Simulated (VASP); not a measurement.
Level of theory: PBEsol GGA, VASP's PBE PAW potentials (set 64) (plane waves; VASP 6.6.1).

VASP input:

**KPOINTS**
```
Automatic mesh
0
Gamma
5 5 4
0 0 0
```

POSCAR:
```
InP
1
    4.0853635514     0.0000000000     0.0000000000
    0.0000000000     4.1687383178     0.0000000000
    0.0000000000     0.0000000000     5.8928585988
In P
2 2
Direct
  0.0000000000   0.0000000000   0.0000000000
  0.5000000000   0.5000000000   0.5000000000
  0.5000000000   0.0000000000   0.2500000000
  0.0000000000   0.5000000000   0.7500000000
```

INCAR:
```
LATTICE_CONSTRAINTS = .FALSE. .FALSE. .TRUE.
ALGO = Normal   # blocked Davidson
GGA = PS   # PBEsol
EDIFF = 1E-6   # SCF stop (eV)
SYSTEM = InP
LREAL = .False.   # projection in real space or not
ISIF = 3
ENCUT = 500   # plane-wave cut-off (eV)
EDIFFG = -0.01
SIGMA = 0.05   # width (eV)
LWAVE = .False.
PREC = Accurate
ISMEAR = 0   # Gaussian
LCHARG = .False.
LASPH = .True.   # aspherical one-centre terms
IBRION = 2
LMAXMIX = 4
NELM = 100   # most electronic steps
NSW = 30
```

POTCAR, in this order: In_d P (PBE.64 set). Program: vasp_std.

Output of the run:

OSZICAR:
```
       N       E                     dE             d eps       ncg     rms          rms(c)
DAV:   1     0.296912468181E+03    0.29691E+03   -0.16538E+04  1188   0.182E+03
DAV:   2     0.108721820595E+02   -0.28604E+03   -0.28073E+03  1218   0.419E+02
DAV:   3    -0.178716478948E+02   -0.28744E+02   -0.28248E+02  1468   0.150E+02
DAV:   4    -0.190340858983E+02   -0.11624E+01   -0.11597E+01  1434   0.318E+01
DAV:   5    -0.190973175479E+02   -0.63232E-01   -0.63225E-01  1884   0.649E+00    0.788E+00
DAV:   6    -0.183397947493E+02    0.75752E+00   -0.16735E+00  1614   0.197E+01    0.447E+00
DAV:   7    -0.182809477224E+02    0.58847E-01   -0.61302E-01  1908   0.554E+00    0.154E+00
DAV:   8    -0.182737103651E+02    0.72374E-02   -0.80633E-02  1734   0.358E+00    0.557E-01
DAV:   9    -0.182729347820E+02    0.77558E-03   -0.12774E-02  1674   0.186E+00    0.219E-01
DAV:  10    -0.182729499486E+02   -0.15167E-04   -0.10098E-03  1768   0.392E-01    0.128E-01
DAV:  11    -0.182729948034E+02   -0.44855E-04   -0.39011E-04  1850   0.183E-01    0.935E-02
DAV:  12    -0.182729946209E+02    0.18249E-06   -0.29678E-05  1314   0.398E-02    0.306E-02
DAV:  13    -0.182729959301E+02   -0.13092E-05   -0.46226E-06  1200   0.112E-02    0.947E-03
DAV:  14    -0.182729955943E+02    0.33585E-06   -0.17951E-06   972   0.844E-03
   1 F= -.18272996E+02 E0= -.18272996E+02  d E =-.182730E+02
       N       E                     dE             d eps       ncg     rms          rms(c)
DAV:   1    -0.182792183391E+02   -0.62224E-02   -0.93815E-01  1842   0.786E+00    0.505E-01
DAV:   2    -0.182774658523E+02    0.17525E-02   -0.21799E-02  1714   0.200E+00    0.172E-01
DAV:   3    -0.182768496622E+02    0.61619E-03   -0.18692E-03  1774   0.659E-01    0.905E-02
DAV:   4    -0.182767756267E+02    0.74035E-04   -0.20368E-04  1768   0.149E-01    0.451E-02
DAV:   5    -0.182767587059E+02    0.16921E-04   -0.21705E-05  1834   0.794E-02    0.147E-02
DAV:   6    -0.182767582034E+02    0.50245E-06   -0.50751E-06  1282   0.218E-02
   2 F= -.18276758E+02 E0= -.18276758E+02  d E =-.376261E-02
       N       E                     dE             d eps       ncg     rms          rms(c)
DAV:   1    -0.182770828895E+02   -0.32418E-03   -0.61662E-02  1848   0.198E+00    0.132E-01
DAV:   2    -0.182769664655E+02    0.11642E-03   -0.14502E-03  1762   0.515E-01    0.443E-02
DAV:   3    -0.182769247689E+02    0.41697E-04   -0.11608E-04  1754   0.164E-01    0.236E-02
DAV:   4    -0.182769185446E+02    0.62243E-05   -0.14170E-05  1724   0.394E-02    0.118E-02
DAV:   5    -0.182769165563E+02    0.19883E-05   -0.97236E-07   756   0.208E-02    0.214E-03
DAV:   6    -0.182769164118E+02    0.14448E-06   -0.79069E-07   690   0.105E-02
   3 F= -.18276916E+02 E0= -.18276916E+02  d E =-.392082E-02
```

**OUTCAR**
```
------------------------ aborting loop because EDIFF is reached ----------------------------------------
  FORCE on cell =-STRESS in cart. coord.  units (eV):
  Direction    XX          YY          ZZ          XY          YZ          ZX
  --------------------------------------------------------------------------------------
  Total        1.0725120     -0.0512214     -0.0061999      0.0000000      0.0000000      0.0000000
  in kB       17.0558242     -0.8145585     -0.0985957      0.0000000      0.0000000      0.0000000
  external PRESSURE =       5.3808900 kB  Pullay stress =       0.0000000 kB
  volume of cell :      100.75
      direct lattice vectors                 reciprocal lattice vectors
     4.085363551  0.000000000  0.000000000     0.244776257  0.000000000  0.000000000
     0.000000000  4.168738318  0.000000000     0.000000000  0.239880732  0.000000000
     0.000000000  0.000000000  5.915680197     0.000000000  0.000000000  0.169042268
  FREE ENERGIE OF THE ION-ELECTRON SYSTEM (eV)
  ---------------------------------------------------
  free  energy   TOTEN  =       -18.2769164118 eV

  energy  without entropy=      -18.2769164118  energy(sigma->0) =      -18.27691641

 reached required accuracy - stopping structural energy minimisation
```
(Selected blocks of OUTCAR.)

CONTCAR:
```
InP
   1.00000000000000
     4.0853635514000004    0.0000000000000000    0.0000000000000000
     0.0000000000000000    4.1687383177999999    0.0000000000000000
     0.0000000000000000    0.0000000000000000    5.9156801966423131
  In              P
     2     2
Direct
     0.0000000000000000    0.0000000000000000    0.9982632307265743
     0.5000000000000000    0.5000000000000000    0.4982632307265743
     0.5000000000000000    0.0000000000000000    0.2517367692734257
     0.0000000000000000    0.5000000000000000    0.7517367692734257
```

The compound is InP in the zinc blende structure. This cell is a film held at an in-plane strain of -2 % and +0 %. Symmetry was kept, so distortions that lower it aren't found.
